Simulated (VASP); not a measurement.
Given:

```xyz
3
Lattice="0.0000 2.6297 2.6297 2.6297 0.0000 2.6297 2.6297 2.6297 0.0000" Properties=species:S:1:pos:R:3 pbc="T T T"
Ca     0.0000     0.0000     0.0000
F      1.3149     1.3149     1.3149
F      3.9446     3.9446     3.9446
```

These are PBEsol GGA, VASP's PBE PAW potentials (set 64) (plane waves; VASP) values and carry that method's errors. Numerical set-up: 620 eV cut-off, 7×7×7 Γ-centred mesh, Gaussian smearing of 0.050 eV, potentials Ca_sv F.

Energy and stress use the plane-wave basis of the starting cell.

**Question.** The ions, cell shape and volume at an external pressure of 20.0 GPa are relaxed. Which structure does the run end with?

**Answer.** 
```xyz
3
Lattice="0.0000 2.5726 2.5726 2.5726 0.0000 2.5726 2.5726 2.5726 0.0000" Properties=species:S:1:pos:R:3 pbc="T T T"
Ca     0.0000     0.0000     0.0000
F      1.2863     1.2863     1.2863
F      3.8589     3.8589     3.8589
```
Space group Fm-3m (225), at a tolerance of 0.03 Å.

**Question.** How do energy and volume change from the first to the last step?

**Answer.** The energy (σ→0) changes by +71.1 meV/atom and the volume by -6.4 %, in 3 ionic steps.

```csv
step,E(σ→0) (eV),max force (eV/Å),pressure (GPa),volume (Å³)
1,-17.7932,0.000,10.06,36.37
2,-17.3556,0.000,28.41,32.56
3,-17.5800,0.000,19.92,34.05
```

The compound is CaF2 in the fluorite structure. This run relaxes it under an external pressure of 20 GPa. Symmetry was kept, so distortions that lower it aren't found. Fluorite is metastable at this pressure: CaF2 then prefers the denser orthorhombic cotunnite structure, which this run can't reach.
